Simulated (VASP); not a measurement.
Given:

```
Tl26Br27
1.0
   12.14999     0.00000     0.00000
    0.00000    12.14999     0.00000
    0.00000     0.00000    12.14999
Tl Br
26 27
Direct
  0.00000   0.00000   0.00000
  0.00000   0.00000   0.33333
  0.00000   0.00000   0.66667
  0.00000   0.33333   0.00000
  0.00000   0.33333   0.33333
  0.00000   0.33333   0.66667
  0.00000   0.66667   0.00000
  0.00000   0.66667   0.33333
  0.00000   0.66667   0.66667
  0.33333   0.00000   0.00000
  0.33333   0.00000   0.33333
  0.33333   0.00000   0.66667
  0.33333   0.33333   0.00000
  0.33333   0.33333   0.66667
  0.33333   0.66667   0.00000
  0.33333   0.66667   0.33333
  0.33333   0.66667   0.66667
  0.66667   0.00000   0.00000
  0.66667   0.00000   0.33333
  0.66667   0.00000   0.66667
  0.66667   0.33333   0.00000
  0.66667   0.33333   0.33333
  0.66667   0.33333   0.66667
  0.66667   0.66667   0.00000
  0.66667   0.66667   0.33333
  0.66667   0.66667   0.66667
  0.16667   0.16667   0.16667
  0.16667   0.16667   0.50000
  0.16667   0.16667   0.83333
  0.16667   0.50000   0.16667
  0.16667   0.50000   0.50000
  0.16667   0.50000   0.83333
  0.16667   0.83333   0.16667
  0.16667   0.83333   0.50000
  0.16667   0.83333   0.83333
  0.50000   0.16667   0.16667
  0.50000   0.16667   0.50000
  0.50000   0.16667   0.83333
  0.50000   0.50000   0.16667
  0.50000   0.50000   0.50000
  0.50000   0.50000   0.83333
  0.50000   0.83333   0.16667
  0.50000   0.83333   0.50000
  0.50000   0.83333   0.83333
  0.83333   0.16667   0.16667
  0.83333   0.16667   0.50000
  0.83333   0.16667   0.83333
  0.83333   0.50000   0.16667
  0.83333   0.50000   0.50000
  0.83333   0.50000   0.83333
  0.83333   0.83333   0.16667
  0.83333   0.83333   0.50000
  0.83333   0.83333   0.83333
```

The numbers are results of PBE GGA, VASP's PBE PAW potentials (set 64) (plane waves; VASP), not measurements. Numerical set-up: PREC = Normal, LREAL = Auto, ISYM = 0, EDIFF = 1E-5, 400 eV cut-off, 1×1×1 Γ-centred mesh, Gaussian smearing of 0.050 eV, potentials Tl_d Br. The cell's moment is fixed (NUPDOWN = 1).

The supercell is sampled at Γ alone, which is coarse: total energies, pressure and levels can be off, energies of defects by several tenths of an eV. The run has a spin-polarised start.

**Question.** The ions are relaxed. Predict the relaxed structure.

**Answer.** 
```
Tl26Br27
1.0
   12.14999     0.00000     0.00000
    0.00000    12.14999     0.00000
    0.00000     0.00000    12.14999
Tl Br
26 27
Direct
  0.00124   0.00117   0.00118
  0.00129   0.00267   0.33332
  0.00124   0.00117   0.66547
  0.00129   0.33333   0.00267
  0.01388   0.33332   0.33332
  0.00129   0.33332   0.66397
  0.00124   0.66549   0.00117
  0.00131   0.66399   0.33332
  0.00124   0.66549   0.66547
  0.33333   0.00237   0.00131
  0.33332   0.01393   0.33332
  0.33333   0.00236   0.66533
  0.33333   0.33333   0.01394
  0.33333   0.33332   0.65271
  0.33332   0.66502   0.00218
  0.33354   0.65263   0.33354
  0.33333   0.66430   0.66535
  0.66543   0.00117   0.00117
  0.66527   0.00228   0.33324
  0.66543   0.00117   0.66547
  0.66538   0.33332   0.00267
  0.65279   0.33331   0.33332
  0.66538   0.33332   0.66397
  0.66543   0.66548   0.00117
  0.66538   0.66398   0.33332
  0.66543   0.66549   0.66547
  0.16262   0.16265   0.16263
  0.16261   0.16265   0.50399
  0.16680   0.16684   0.83331
  0.16262   0.50402   0.16263
  0.16262   0.50401   0.50400
  0.16680   0.49983   0.83331
  0.16679   0.83334   0.16681
  0.16680   0.83333   0.49980
  0.16966   0.83333   0.83331
  0.50405   0.16265   0.16262
  0.50406   0.16265   0.50400
  0.49987   0.16684   0.83331
  0.50406   0.50401   0.16263
  0.50406   0.50400   0.50400
  0.49987   0.49982   0.83331
  0.49987   0.83333   0.16682
  0.49987   0.83332   0.49979
  0.49692   0.83335   0.83325
  0.83333   0.16684   0.16681
  0.83333   0.16684   0.49981
  0.83332   0.16971   0.83330
  0.83333   0.49983   0.16681
  0.83333   0.49982   0.49981
  0.83333   0.49696   0.83331
  0.83333   0.83333   0.16968
  0.83333   0.83333   0.49694
  0.83333   0.83333   0.83331
``` The cell ends with 1.00 μB, on the first 30 sites 0.00 0.01 0.00 0.01 0.01 0.01 0.00 0.01 0.00 0.01 0.01 0.01 0.01 0.01 0.01 0.01 0.01 0.00 0.01 0.00 0.01 0.01 0.01 0.00 0.01 0.00 0.03 0.03 0.02 0.03 μB.

**Question.** How much energy does the relaxation gain?

**Answer.** The energy (σ→0) changes by -4.7 meV/atom, in 19 ionic steps.

| step | E(σ→0) (eV) | max force (eV/Å) | pressure (GPa) | volume (Å³) |
|---|---|---|---|---|
| 1 | -144.6961 | 0.203 | -0.28 | 1793.61 |
| 2 | -144.7162 | 0.217 | -0.29 | 1793.61 |
| 3 | -144.7901 | 0.174 | -0.28 | 1793.61 |
| 4 | -144.8834 | 0.144 | -0.21 | 1793.61 |
| 5 | -144.7795 | 0.240 | -0.08 | 1793.61 |
| 6 | -144.8957 | 0.164 | -0.27 | 1793.61 |
| 7 | -144.9270 | 0.066 | -0.21 | 1793.61 |
| 8 | -144.9270 | 0.066 | -0.21 | 1793.61 |
| 9 | -144.9353 | 0.048 | -0.22 | 1793.61 |
| 10 | -144.9368 | 0.040 | -0.25 | 1793.61 |
| 11 | -144.9418 | 0.060 | -0.27 | 1793.61 |
| 12 | -144.9418 | 0.056 | -0.26 | 1793.61 |
| 13 | -144.9452 | 0.045 | -0.24 | 1793.61 |
| 14 | -144.9451 | 0.044 | -0.24 | 1793.61 |
| 15 | -144.9452 | 0.039 | -0.24 | 1793.61 |
| 16 | -144.9466 | 0.045 | -0.22 | 1793.61 |
| 17 | -144.9467 | 0.032 | -0.23 | 1793.61 |
| 18 | -144.9467 | 0.045 | -0.22 | 1793.61 |
| 19 | -144.9467 | 0.029 | -0.23 | 1793.61 |

The cell is a supercell with a defect, built from a database entry that may be metastable or hypothetical: vac_Tl.
